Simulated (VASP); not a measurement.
# TbBe2H2 (P6/mmm) in VASP: further runs, part 2 of 2

VASP 6.6.1.

## (3) Single point, PBE

This run uses another cell than the first one, of 11.68 Å³/atom.

Input file INCAR:

```
SYSTEM = TbBe2H2
ALGO     = Normal         ! electronic algorithm
EDIFF    = 1E-6           ! SCF threshold, eV
ENCUT    = 600            ! plane-wave cutoff, eV
GGA      = PE             ! functional
GGA_COMPAT= .FALSE.      
ISIF     = 2              ! what is computed and relaxed
ISMEAR   = 0              ! smearing method
LASPH    = .TRUE.         ! aspherical terms in the spheres
LCHARG   = .FALSE.        ! write CHGCAR
LMAXMIX  = 6              ! l up to which the mixer works
LREAL    = .FALSE.        ! projectors in reciprocal space
LWAVE    = .FALSE.        ! write WAVECAR
NBANDS   = 16             ! bands
NELM     = 200            ! most SCF steps
PREC     = Accurate       ! precision mode
SIGMA    = 0.1            ! smearing width, eV
```

Input file KPOINTS:

```
k-points
0
G
  6 6 4
  0 0 0
```

Input file POSCAR:

```
TbBe2H2
1.0
    3.7107505349      0.0000000000      0.0000000000
   -1.8553752674      3.2136042303      0.0000000000
    0.0000000000      0.0000000000      4.8970848480
Tb Be H
1 2 2
Direct
    0.0000000000      0.0000000000      0.5000000000
    0.3333333333      0.6666666667      0.0000000000
    0.6666666667      0.3333333333      0.0000000000
    0.0000000000      0.0000000000      0.0867028363
    0.0000000000      0.0000000000      0.9132971637
```

Potentials or basis: VASP PAW PBE potentials, release 64 (Tb_3, Be, H), 4f in core.

On the command line:

```bash
$ cat potpaw_PBE.64/Tb_3/POTCAR potpaw_PBE.64/Be/POTCAR potpaw_PBE.64/H/POTCAR > POTCAR
$ mpirun -np 1 vasp_std > vasp.out
```

OUTCAR:

```text
SYSTEM = TbBe2H2
   EDIFF = 1E-6
   ENCUT = 600
   GGA = PE
   ISIF = 2
   ISMEAR = 0
   LASPH = .TRUE.
   LREAL = .FALSE.
   NELM = 200
   PREC = Accurate

 ion  position               nearest neighbor table
   1  0.000  0.000  0.500-   4 2.02   5 2.02
   2  0.333  0.667  0.000-   3 2.14   3 2.14   3 2.14
   3  0.667  0.333  0.000-   2 2.14   2 2.14   2 2.14
   4  0.000  0.000  0.087-   5 0.85   1 2.02
   5  0.000  0.000  0.913-   4 0.85   1 2.02

  LATTYP: Found a hexagonal cell.
 ALAT       =     3.7107505349
 C/A-ratio  =     1.3197019853

  Lattice vectors:

 A1 = (   3.7107505349,   0.0000000000,   0.0000000000)
 A2 = (  -1.8553752674,   3.2136042303,   0.0000000000)
 A3 = (   0.0000000000,   0.0000000000,   4.8970848480)

Analysis of symmetry for initial positions (statically):
=====================================================================
 Subroutine PRICEL returns:
 Original cell was already a primitive cell.

 Routine SETGRP: Setting up the symmetry group for a
 hexagonal supercell.

 Subroutine GETGRP returns: Found 24 space group operations
[... 172 lines left out ...]
 fundamental gap:      0.0608095269
 Fermi energy:         3.5210897576

 k-point     1 :       0.0000    0.0000    0.0000
  band No.  band energies     occupation
      1     -19.0464      2.00000
      2     -18.6315      2.00000
      3     -18.6315      2.00000
      4      -7.7086      2.00000
      5       0.2458      2.00000
      6       1.8084      2.00000
[... 376 lines left out ...]
      3     -18.8927      2.00000
      4      -5.8082      2.00000
      5      -0.3174      2.00000
      6      -0.3174      2.00000
[... 8 lines left out ...]
     15       8.9939      0.00000
     16      12.6539      0.00000

------------------------ aborting loop because EDIFF is reached ----------------------------------------

  FORCE on cell =-STRESS in cart. coord.  units (eV):
  Direction    XX          YY          ZZ          XY          YZ          ZX
  --------------------------------------------------------------------------------------
  -------------------------------------------------------------------------------------
  Total        0.1483869      0.1483869      0.0619634      0.0000000      0.0000000      0.0000000
  in kB        4.0711250      4.0711250      1.7000188      0.0000000      0.0000000      0.0000000
  external PRESSURE =       3.2807562 kB  Pullay stress =       0.0000000 kB

 VOLUME and BASIS-vectors are now :
 -----------------------------------------------------------------------------
  energy-cutoff  :      600.00
  volume of cell :       58.40
      direct lattice vectors                 reciprocal lattice vectors
     3.710750535  0.000000000  0.000000000     0.269487262  0.155588543  0.000000000
    -1.855375267  3.213604230  0.000000000     0.000000000  0.311177086  0.000000000
     0.000000000  0.000000000  4.897084848     0.000000000  0.000000000  0.204203119

 POSITION                                       TOTAL-FORCE (eV/Angst)
 -----------------------------------------------------------------------------------
      0.00000      0.00000      2.44854         0.000000     -0.000000     -0.000000
     -0.00000      2.14240      0.00000         0.000000     -0.000000     -0.000000
      1.85538      1.07120      0.00000         0.000000     -0.000000     -0.000000
      0.00000      0.00000      0.42459        -0.000000     -0.000000     -0.026927
      0.00000      0.00000      4.47249         0.000000      0.000000      0.026927
 -----------------------------------------------------------------------------------
    total drift:                                0.000000     -0.000000     -0.000000

  FREE ENERGIE OF THE ION-ELECTRON SYSTEM (eV)
  ---------------------------------------------------
  free  energy   TOTEN  =       -15.7791820417 eV

  energy  without entropy=      -15.7584969745  energy(sigma->0) =      -15.76883951
```

OSZICAR:

```text
N       E                     dE             d eps       ncg     rms          rms(c)
DAV:   1     0.256650941502E+02    0.25665E+02   -0.63720E+03   672   0.856E+02
DAV:   2    -0.151374872949E+02   -0.40803E+02   -0.38391E+02   752   0.191E+02
DAV:   3    -0.164149955042E+02   -0.12775E+01   -0.12359E+01   968   0.227E+01
DAV:   4    -0.164348188474E+02   -0.19823E-01   -0.19455E-01   728   0.263E+00
DAV:   5    -0.164350811186E+02   -0.26227E-03   -0.26210E-03   976   0.285E-01    0.181E+01
DAV:   6    -0.158160421936E+02    0.61904E+00   -0.12890E+00   832   0.566E+00    0.140E+01
DAV:   7    -0.157808828127E+02    0.35159E-01   -0.15012E-01   752   0.218E+00    0.792E+00
DAV:   8    -0.157803089764E+02    0.57384E-03   -0.18292E-02   872   0.981E-01    0.784E-01
DAV:   9    -0.157791931593E+02    0.11158E-02   -0.17694E-03   848   0.255E-01    0.249E-01
DAV:  10    -0.157791874604E+02    0.56989E-05   -0.38472E-04   808   0.114E-01    0.935E-02
DAV:  11    -0.157791818902E+02    0.55702E-05   -0.29648E-05   864   0.328E-02    0.303E-02
DAV:  12    -0.157791820417E+02   -0.15146E-06   -0.15394E-06   800   0.782E-03
   1 F= -.15779182E+02 E0= -.15768840E+02  d E =-.206851E-01
```

stdout:

```text
POSCAR found type information on POSCAR TbBeH
 POSCAR found :  3 types and       5 ions
 scaLAPACK will be used
 LDA part: xc-table for (Slater+PW92), standard interpolation
 POSCAR, INCAR and KPOINTS ok, starting setup
 FFT: planning ... GRIDC
 FFT: planning ... GRID_SOFT
 FFT: planning ... GRID
 WAVECAR not read
 entering main loop
```

Run time: 12 s. Hardware: 1 thread of Intel Xeon 6975P-C (Granite Rapids), shared host; peak memory 0.19 GiB.

Results:

| Property | Result |
| --- | --- |
| Free energy | -15.7792 eV |
| Pressure | 0.3 GPa |
| Largest force | 0.027 eV/Å |
| Band gap on the k mesh | zero (an odd number of electrons rules out a gap without spin polarisation) |

Forces in eV/Å, atoms in the order of the input:
```
Tb   0.000  0.000  0.000
Be   0.000  0.000  0.000
Be   0.000  0.000  0.000
H    0.000  0.000 -0.027
H    0.000  0.000  0.027
```

Caveat: spin-orbit coupling is left out, which moves the levels of the heavy elements; the 4f electrons are frozen in the core, so they carry no moment and show no levels. Spin polarisation is off, so any magnetic state and its effect on volume and gap are missing.

## (4) Relaxation of cell and atoms, PBE

Input file INCAR:

```
ALGO = Normal ; EDIFF = 1E-7
EDIFFG = -0.04 ; ENCUT = 600
GGA = PE ; GGA_COMPAT = False
IBRION = 2 ; ISIF = 3
ISMEAR = 0 ; LASPH = True
LCHARG = False ; LMAXMIX = 6
LREAL = False ; LWAVE = False
NELM = 200 ; NELMIN = 4
NSW = 90 ; PREC = Accurate
SIGMA = 0.1
```

Input file KPOINTS:

```
k-points
0
Gamma
  6 6 4
```

Input file POSCAR:

```
TbBe2H2
1.0
    2.6881831200      0.0000000000      0.0000000000
   -1.3440915600      2.3280348700      0.0000000000
    0.0000000000      0.0000000000      5.3270567000
Tb Be H
1 2 2
Direct
    0.0000000000      0.0000000000      0.5000000000
    0.3333333300      0.6666666700      0.0000000000
    0.6666666700      0.3333333300      0.0000000000
    0.0000000000      0.0000000000      0.2798708800
    0.0000000000      0.0000000000      0.7201291200
```

On the command line:

```bash
$ cat potpaw_PBE.64/Tb_3/POTCAR potpaw_PBE.64/Be/POTCAR potpaw_PBE.64/H/POTCAR > POTCAR
$ mpirun -np 1 vasp_std > vasp.out
```

It took 1.8 min on 1 thread of Intel Xeon 6975P-C (Granite Rapids), shared host; peak memory 0.19 GiB.

The run converged. Its results:

```
Free energy                           : -15.7323 eV
Relaxed volume                        : 11.66 Å³/atom
Relaxed cell                          : a = 3.700 Å, b = 3.700 Å, c = 4.920 Å, α = 90.00°, β = 90.00°, γ = 120.00°
Space group after relaxing (to 0.1 Å) : P6/mmm (No. 191)
Energy gained by relaxing             : 4155.6 meV/atom
Ionic steps                           : 25
Pressure after relaxing               : -0.1 GPa
Largest force after relaxing          : 0.024 eV/Å
Band gap on the k mesh                : zero (an odd number of electrons rules out a gap without spin polarisation)
```

Forces on the atoms (eV/Å):
```
Tb   0.000  0.000  0.000
Be   0.000  0.000  0.000
Be   0.000  0.000  0.000
H    0.000  0.000 -0.024
H    0.000  0.000  0.024
```

Stress tensor (GPa, compression positive):
```
 0.13  0.00  0.00
 0.00  0.13  0.00
 0.00  0.00 -0.53
```

Step by step:
| step | energy change (eV) | largest force (eV/Å) | pressure (GPa) | volume (Å³) |
| --- | --- | --- | --- | --- |
| 1 | 0.0000 | 24.6177 | 176.79 | 33.34 |
| 2 | -17.6704 | 0.5409 | 1.25 | 81.96 |
| 3 | -17.9557 | 0.0982 | 16.58 | 54.91 |
| 4 | -17.8548 | 1.0491 | 5.17 | 69.46 |
| 5 | -18.0603 | 1.1294 | 10.40 | 61.91 |
| 6 | -18.0633 | 0.8168 | 13.44 | 58.79 |
| 7 | -18.0708 | 0.9916 | 11.84 | 60.34 |
| 8 | -19.2075 | 0.8529 | -1.87 | 68.79 |
| 9 | -19.3590 | 0.7311 | -6.67 | 74.13 |
| 10 | -19.8151 | 0.6144 | -6.53 | 69.49 |
| 11 | -20.1596 | 2.1852 | 7.35 | 55.30 |
| 12 | -20.3189 | 0.2351 | -4.81 | 63.88 |
| 13 | -20.5147 | 0.5879 | -0.92 | 59.61 |
| 14 | -20.5690 | 0.6314 | -0.07 | 58.34 |
| 15 | -20.6893 | 0.5539 | 3.87 | 54.59 |
| 16 | -20.7262 | 0.3537 | 3.42 | 54.99 |
| 17 | -20.6324 | 2.6366 | 4.12 | 56.13 |
| 18 | -20.7404 | 0.1991 | 3.23 | 55.19 |
| 19 | -20.7423 | 0.5993 | 3.28 | 55.62 |
| 20 | -20.7479 | 0.0841 | 3.17 | 55.39 |
| 21 | -20.7482 | 0.1813 | 3.17 | 55.44 |
| 22 | -20.7663 | 0.0843 | 1.84 | 56.50 |
| 23 | -20.7768 | 0.0669 | -0.47 | 58.63 |
| 24 | -20.7772 | 0.0462 | -0.13 | 58.29 |
| 25 | -20.7780 | 0.0241 | -0.09 | 58.31 |

Final structure:
```
Tb Be H
1.0
     3.69950    0.00000    0.00000
    -1.84975    3.20386    0.00000
     0.00000    0.00000    4.91983
Tb Be H
1 2 2
Direct
  0.00000 0.00000 0.50000
  0.33333 0.66667 0.00000
  0.66667 0.33333 0.00000
  0.00000 0.00000 0.08722
  0.00000 0.00000 0.91278
```

Levels at points of the mesh, in eV from the Fermi level:
```
           k point  band 4  band 5  band 6  band 7  band 8  band 9  band 10  band 11
(0.00, 0.00, 0.00)  -11.20   -3.24   -1.78    1.00    1.00    2.04     3.92     3.92
(0.50, 0.00, 0.00)  -10.30   -4.14   -1.59   -1.34   -0.39    1.78     2.74     2.97
(0.00, 0.00, 0.50)  -10.29   -4.67   -0.69   -0.64    2.03    2.03     2.28     2.28
(0.50, 0.00, 0.50)   -9.43   -4.68   -1.87   -1.05   -0.24   -0.16     0.54     4.21
```

Caveat: the k points lie up to 0.33 Å⁻¹ apart in the final cell, too coarse for converged energies and pressures of a metal; the electronic state changed during the relaxation; the volume moved by over 15 % at a fixed basis, so the end points are rough; spin-orbit coupling is left out, which moves the levels of the heavy elements; the 4f electrons are frozen in the core, so they carry no moment and show no levels.

## (5) The runs side by side

| task | cell | gap on the mesh (eV) | pressure (GPa) | largest force (eV/Å) |
| --- | --- | --- | --- | --- |
| single point | a = 2.688, b = 2.688, c = 5.327 Å, angles 90.0, 90.0, 120.0°, 5 atoms, atomic positions A | none | 176.8 | 24.62 |
| single point | a = 3.711, b = 3.711, c = 4.897 Å, angles 90.0, 90.0, 120.0°, 5 atoms, atomic positions B | none | 0.3 | 0.03 |
| relaxation of cell and atoms | relaxed from a = 2.688, b = 2.688, c = 5.327 Å, angles 90.0, 90.0, 120.0°, 5 atoms, atomic positions A | none | -0.1 | 0.02 |

Alike in all rows: level PBE; potentials or basis VASP PAW PBE potentials, release 64 (Tb_3, Be, H), 4f in core; no spin polarisation; k mesh 6 × 6 × 4; cutoff (eV) 600; smearing gaussian 0.1 eV.

Caveats: some runs use coarse meshes; spin-orbit coupling is left out, which moves the levels of the heavy elements; the 4f electrons are frozen in the core, so they carry no moment and show no levels; atoms lie so close that the PAW spheres overlap strongly, which falsifies energies and pressures (at least some runs); forces of over 1 eV/Å act on the atoms, so gaps and moduli don't describe the material at rest (at least some runs); the electronic state changed during the relaxation (at least some runs); the volume moved by over 15 % at a fixed basis, so the end points are rough (at least some runs).

Absolute energies hang on the potentials; compare differences alone.
